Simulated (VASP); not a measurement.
# KLiCl2 (P-4m2) in VASP: single point with PBEsol

Aim: the single point of KLiCl2 with PBEsol.

Everything below comes from runs of VASP 6.6.1. Logs are shortened: lines on timing, memory, paths and dates and some standing lists are left out, and cuts for length are marked.

## 1. The crystal as given

It takes space group P-4m2 (No. 115, tetragonal). The conventional cell has a = 4.296 Å, b = 4.296 Å, c = 6.331 Å, α = 90.00°, β = 90.00°, γ = 90.00°. Li (site symmetry -4m2) has 4 Cl at 2.43 Å as nearest neighbours. K (site symmetry -4m2) has 4 Cl at 2.95 Å as nearest neighbours. Cl (site symmetry 2mm) is surrounded by 2 Li at 2.43 Å.

The cell was built by a generator and needn't be a form met in nature.

## 2. Single point, PBEsol

Contents of INCAR:

```
ALGO     = Normal         # electronic algorithm
EDIFF    = 1E-6           # SCF threshold, eV
ENCUT    = 520            # plane-wave cutoff, eV
GGA      = PS             # functional
ISIF     = 2              # what is computed and relaxed
ISMEAR   = 0              # smearing method
LASPH    = T              # aspherical terms in the spheres
LCHARG   = F              # write CHGCAR
LREAL    = F              # projectors in reciprocal space
LWAVE    = F              # write WAVECAR
NBANDS   = 21             # bands
NELM     = 80             # most SCF steps
PREC     = Accurate       # precision mode
SIGMA    = 0.01           # smearing width, eV
```

Contents of KPOINTS:

```
k-points
0
Gamma
  6 6 4
```

Contents of POSCAR:

```
KLiCl2
1.0
    4.2958992969      0.0000000000      0.0000000000
    0.0000000000      4.2958992969      0.0000000000
    0.0000000000      0.0000000000      6.3314690838
Li K Cl
1 1 2
Direct
    0.0000000000      0.0000000000      0.0000000000
    0.5000000000      0.5000000000      0.5000000000
    0.0000000000      0.5000000000      0.1799763204
    0.5000000000      0.0000000000      0.8200236796
```

Potentials or basis: VASP PAW PBE potentials, release 64 (Li_sv, K_sv, Cl).

Launch:

```sh
> cat potpaw_PBE.64/Li_sv/POTCAR potpaw_PBE.64/K_sv/POTCAR potpaw_PBE.64/Cl/POTCAR > POTCAR
> mpirun -np 1 vasp_std > vasp.out
```

OUTCAR:

```text
EDIFF = 1E-6
   ENCUT = 520
   GGA = PS
   ISIF = 2
   ISMEAR = 0
   LASPH = T
   LREAL = F
   NELM = 80
   PREC = Accurate

 ion  position               nearest neighbor table
   1  0.000  0.000  0.000-   3 2.43   4 2.43   3 2.43   4 2.43
   2  0.500  0.500  0.500-   3 2.95   4 2.95   4 2.95   3 2.95
   3  0.000  0.500  0.180-   1 2.43   1 2.43   2 2.95   2 2.95
   4  0.500  0.000  0.820-   1 2.43   1 2.43   2 2.95   2 2.95

  LATTYP: Found a simple tetragonal cell.
 ALAT       =     4.2958992969
 C/A-ratio  =     1.4738402011

  Lattice vectors:

 A1 = (   4.2958992969,   0.0000000000,   0.0000000000)
 A2 = (   0.0000000000,   4.2958992969,   0.0000000000)
 A3 = (   0.0000000000,   0.0000000000,   6.3314690838)

Analysis of symmetry for initial positions (statically):
=====================================================================
 Subroutine PRICEL returns:
 Original cell was already a primitive cell.

 Routine SETGRP: Setting up the symmetry group for a
 simple tetragonal supercell.

 Subroutine GETGRP returns: Found  8 space group operations
 (whereof  8 operations were pure point group operations)
 out of a pool of 16 trial point group operations.

The static configuration has the point symmetry D_2d.

Analysis of symmetry for dynamics (positions and initial velocities):
=====================================================================
 Subroutine PRICEL returns:
 Original cell was already a primitive cell.

 Routine SETGRP: Setting up the symmetry group for a
 simple tetragonal supercell.

 Subroutine GETGRP returns: Found  8 space group operations
 (whereof  8 operations were pure point group operations)
 out of a pool of 16 trial point group operations.

The dynamic configuration has the point symmetry D_2d.

 Subroutine INISYM returns: Found  8 space group operations
 (whereof  8 operations are pure point group operations),
 and found     1 'primitive' translations

----------------------------------------------------------------------------------------

                                     Primitive cell

  volume of cell :     116.8457

  direct lattice vectors                    reciprocal lattice vectors
     4.295899297  0.000000000  0.000000000     0.232780131  0.000000000  0.000000000
     0.000000000  4.295899297  0.000000000     0.000000000  0.232780131  0.000000000
     0.000000000  0.000000000  6.331469084     0.000000000  0.000000000  0.157941228

  length of vectors
     4.295899297  4.295899297  6.331469084     0.232780131  0.232780131  0.157941228

  position of ions in fractional coordinates (direct lattice)
     0.000000000  0.000000000  0.000000000
     0.500000000  0.500000000  0.500000000
     0.000000000  0.500000000  0.179976320
     0.500000000  0.000000000  0.820023680

  ion indices of the primitive-cell ions
   primitive index   ion index
                 1           1
                 2           2
                 3           3
                 4           4

----------------------------------------------------------------------------------------

 KPOINTS: k-points

Automatic generation of k-mesh.
 Grid dimensions read from file:
 generate k-points for:    6    6    4

 Generating k-lattice:

  Cartesian coordinates                     Fractional coordinates (reciprocal lattice)
     0.038796688  0.000000000  0.000000000     0.166666667  0.000000000  0.000000000
     0.000000000  0.038796688  0.000000000     0.000000000  0.166666667  0.000000000
     0.000000000  0.000000000  0.039485307     0.000000000  0.000000000  0.250000000

  Length of vectors
     0.038796688  0.038796688  0.039485307

  Shift w.r.t. Gamma in fractional coordinates (k-lattice)
     0.000000000  0.000000000  0.000000000

 Subroutine IBZKPT returns following result:
 ===========================================

 Found     30 irreducible k-points:

 Following reciprocal coordinates:
            Coordinates               Weight
  0.000000  0.000000  0.000000      1.000000
  0.166667  0.000000  0.000000      4.000000
  0.333333  0.000000  0.000000      4.000000
  0.500000  0.000000  0.000000      2.000000
  0.166667  0.166667  0.000000      4.000000
  0.333333  0.166667  0.000000      8.000000
[... 16 lines left out ...]
  0.333333  0.000000  0.500000      4.000000
  0.500000  0.000000  0.500000      2.000000
 [... further k-points ...]
   k-points           NKPTS =     30   k-points in BZ     NKDIM =     30   number of bands    NBANDS=     21
   number of dos      NEDOS =    301   number of ions     NIONS =      4
   total plane-waves  NPLWV =  49152
   dimension x,y,z NGX =    32 NGY =   32 NGZ =   48
   dimension x,y,z NGXF=    64 NGYF=   64 NGZF=   96
   ions per type =               1   1   2
   NGX,Y,Z   is equivalent  to a cutoff of  12.38, 12.38, 12.60 a.u.
   NGXF,Y,Z  is equivalent  to a cutoff of  24.77, 24.77, 25.21 a.u.
 SYSTEM =  unknown system
   PREC   = accura    normal or accurate (medium, high low for compatibility)
   ISTART =      0    job   : 0-new  1-cont  2-samecut
   ICHARG =      2    charge: 1-file 2-atom 10-const
   ISPIN  =      1    spin polarized calculation?
   LNONCOLLINEAR =      F non collinear calculations
   LSORBIT =      F    spin-orbit coupling
   LASPH  =      T    aspherical Exc in radial PAW
   ENCUT  =  520.0 eV  38.22 Ry    6.18 a.u.   7.99  7.99 11.77*2*pi/ulx,y,z
   NELM   =     80;   NELMIN=  2; NELMDL= -5     # of ELM steps
   EDIFF  = 0.1E-05   stopping-criterion for ELM
   LREAL  =      F    real-space projection
   EDIFFG = 0.1E-04   stopping-criterion for IOM
   NSW    =      0    number of steps for IOM
   IBRION =     -1    ionic relax: 0-MD 1-quasi-New 2-CG
   NFREE  =      0    steps in history (QN), initial steepest desc. (CG)
   ISIF   =      2    stress and relaxation
   ISYM   =      2    0-nonsym 1-usesym 2-fastsym
   POTIM  = 0.5000    time-step for ionic-motion
   TEBEG  =    0.0;   TEEND  =   0.0 temperature during run
   PSTRESS=    0.0 pullay stress
   NELECT =      26.0000    total number of electrons
   NUPDOWN=      -1.0000    fix difference up-down
   EMIN   =  10.00;   EMAX   =-10.00  energy-range for DOS
   EFERMI =   0.00;   METHOD = LEGACY
   ISMEAR =     0;   SIGMA  =   0.01  broadening in eV -4-tet -1-fermi 0-gaus
   EFERMI_NEDOS =   21; number of points for ismear=-14 and -15
   IALGO  =     38    algorithm
   IMIX   =      4    mixing-type and parameters
     AMIX     =   0.40;   BMIX     =  1.00
     AMIX_MAG =   1.60;   BMIX_MAG =  1.00
  volume/ion in A,a.u.               =      29.21       197.13
  Fermi-wavevector in a.u.,A,eV,Ry     =   0.992038  1.874680 13.390034  0.984140
  Thomas-Fermi vector in A             =   2.123822
   LORBIT       =      0    0 simple, 1 ext, 2 COOP (PROOUT), +10 PAW based schemes
   GGA     = PS    functional components
   LHFCALC =     F    Hartree Fock is set to
   AEXX    =    0.0000 exact exchange contribution
   IVDW    =     0    specifies the selected vdW correction
   LEPSILON=     F    determine dielectric tensor
   LRPA    =     F    only Hartree local field effects (RPA)
 non-spin polarized calculation
 Gauss-broadening in eV      SIGMA  =   0.01
  energy-cutoff  :      520.00
  volume of cell :      116.85
 maximum number of plane-waves:      3176
 NGX is ok and might be reduce to    32
   NGX = 15   NGY = 15   NGZ = 23

 number of electron      25.9999991 magnetization

 Free energy of the ion-electron system (eV)
  ---------------------------------------------------
  ext. energy  EPLUGINS =         0.00000000
  ---------------------------------------------------
  free energy    TOTEN  =       -14.21245182 eV

  energy without entropy =      -14.21245182  energy(sigma->0) =      -14.21245182

 E-fermi :  -1.9125     XC(G=0):  -7.1382

 val. band max:       -1.9955617261   @ k =   0.5000   0.5000   0.0000
 cond. band min:       2.7259135089   @ k =   0.0000   0.0000   0.0000
 fundamental gap:      4.7214752349
 Fermi energy:        -1.9124566243

 k-point     1 :       0.0000    0.0000    0.0000
  band No.  band energies     occupation
      1     -44.5231      2.00000
      2     -29.3286      2.00000
      3     -14.3698      2.00000
      4     -14.3307      2.00000
      5     -12.9203      2.00000
      6     -12.9203      2.00000
[... 13 lines left out ...]
     20       8.3725      0.00000
     21       8.4271      0.00000

 k-point     2 :       0.1667    0.0000    0.0000
  band No.  band energies     occupation
      1     -44.5230      2.00000
      2     -29.3271      2.00000
      3     -14.3636      2.00000
      4     -14.3273      2.00000
      5     -12.9183      2.00000
      6     -12.9180      2.00000
[... 13 lines left out ...]
     20       8.3254      0.00000
     21       8.4158      0.00000

 k-point     3 :       0.3333    0.0000    0.0000
  band No.  band energies     occupation
      1     -44.5229      2.00000
      2     -29.3243      2.00000
      3     -14.3543      2.00000
      4     -14.3199      2.00000
      5     -12.9134      2.00000
      6     -12.8883      2.00000
[... 13 lines left out ...]
     20       8.2247      0.00000
     21       8.4644      0.00000

 k-point     4 :       0.5000    0.0000    0.0000
  band No.  band energies     occupation
      1     -44.5229      2.00000
      2     -29.3229      2.00000
      3     -14.3519      2.00000
      4     -14.3152      2.00000
      5     -12.9111      2.00000
      6     -12.8395      2.00000
[... 13 lines left out ...]
     20       8.0031      0.00000
     21       8.5476      0.00000

 k-point     5 :       0.1667    0.1667    0.0000
  band No.  band energies     occupation
      1     -44.5230      2.00000
      2     -29.3257      2.00000
      3     -14.3570      2.00000
      4     -14.3248      2.00000
      5     -12.9327      2.00000
      6     -12.9008      2.00000
[... 13 lines left out ...]
     20       8.2650      0.00000
     21       8.4629      0.00000
[... 382 lines left out ...]
     20       8.0391      0.00000
     21       8.0391      0.00000

 k-point    22 :       0.1667    0.0000    0.5000
  band No.  band energies     occupation
      1     -44.5230      2.00000
      2     -29.3271      2.00000
      3     -14.5240      2.00000
      4     -14.1453      2.00000
      5     -12.9177      2.00000
      6     -12.9138      2.00000
[... 13 lines left out ...]
     20       7.7916      0.00000
     21       8.4583      0.00000

 k-point    23 :       0.3333    0.0000    0.5000
  band No.  band energies     occupation
      1     -44.5230      2.00000
      2     -29.3243      2.00000
      3     -14.4428      2.00000
      4     -14.2281      2.00000
      5     -12.9132      2.00000
      6     -12.8831      2.00000
[... 13 lines left out ...]
     20       8.0199      0.00000
     21       8.3734      0.00000

 k-point    24 :       0.5000    0.0000    0.5000
  band No.  band energies     occupation
      1     -44.5229      2.00000
      2     -29.3229      2.00000
      3     -14.3464      2.00000
      4     -14.3257      2.00000
      5     -12.9109      2.00000
      6     -12.8487      2.00000
[... 13 lines left out ...]
     20       7.8946      0.00000
     21       8.3510      0.00000

 [... further k-points ...]
[... 5 lines left out ...]
  --------------------------------------------------------------------------------------
  -------------------------------------------------------------------------------------
  Total        0.0018896      0.0018896      0.0184044      0.0000000      0.0000000      0.0000000
  in kB        0.0259096      0.0259096      0.2523600      0.0000000      0.0000000      0.0000000
  external PRESSURE =       0.1013931 kB  Pullay stress =       0.0000000 kB

 VOLUME and BASIS-vectors are now :
 -----------------------------------------------------------------------------
  energy-cutoff  :      520.00
  volume of cell :      116.85
      direct lattice vectors                 reciprocal lattice vectors
     4.295899297  0.000000000  0.000000000     0.232780131  0.000000000  0.000000000
     0.000000000  4.295899297  0.000000000     0.000000000  0.232780131  0.000000000
     0.000000000  0.000000000  6.331469084     0.000000000  0.000000000  0.157941228

 POSITION                                       TOTAL-FORCE (eV/Angst)
 -----------------------------------------------------------------------------------
      0.00000      0.00000      0.00000         0.000000     -0.000000      0.000000
      2.14795      2.14795      3.16573         0.000000      0.000000      0.000000
      0.00000      2.14795      1.13951         0.000000     -0.000000     -0.010164
      2.14795      0.00000      5.19195         0.000000     -0.000000      0.010164
 -----------------------------------------------------------------------------------
    total drift:                                0.000000      0.000000     -0.000000

  FREE ENERGIE OF THE ION-ELECTRON SYSTEM (eV)
  ---------------------------------------------------
  free  energy   TOTEN  =       -14.2124518183 eV

  energy  without entropy=      -14.2124518183  energy(sigma->0) =      -14.21245182
```

It took 31 s on 1 thread of Intel Xeon 6975P-C (Granite Rapids), shared host; peak memory 0.24 GiB.

What came out:

```yaml
Free_energy: -14.2125 eV
Largest_force: 0.010 eV/Å
Band_gap_on_the_k_mesh: 4.72 eV, indirect (least direct gap 4.80 eV)
```

Forces on the atoms (eV/Å):
```
Li   0.000  0.000  0.000
K    0.000  0.000  0.000
Cl   0.000  0.000 -0.010
Cl   0.000  0.000  0.010
```

Levels at points of the mesh, in eV from the valence-band top:
```tsv
k point	band 10	band 11	band 12	band 13	band 14	band 15	band 16	band 17
(0.00, 0.00, 0.00)	-0.83	-0.26	-0.07	-0.07	4.72	6.17	7.83	9.84
(0.50, 0.00, 0.00)	-0.66	-0.35	-0.31	-0.13	6.96	6.99	7.93	8.74
(0.50, 0.50, 0.00)	-0.77	-0.62	-0.62	0.00	6.86	6.86	6.92	10.26
(0.00, 0.00, 0.50)	-0.88	-0.62	-0.02	-0.02	5.71	6.56	7.56	8.82
(0.50, 0.00, 0.50)	-0.65	-0.31	-0.14	-0.07	6.74	7.61	8.37	8.50
(0.50, 0.50, 0.50)	-0.87	-0.61	-0.61	-0.30	7.08	7.10	7.10	10.20
```

Caveat: the cutoff is under 1.25 times the usual one of these potentials, so pressure, stress and relaxed cells hold a basis-set (Pulay) error; the PAW data sets were made with another functional, which shifts forces and pressure a little.
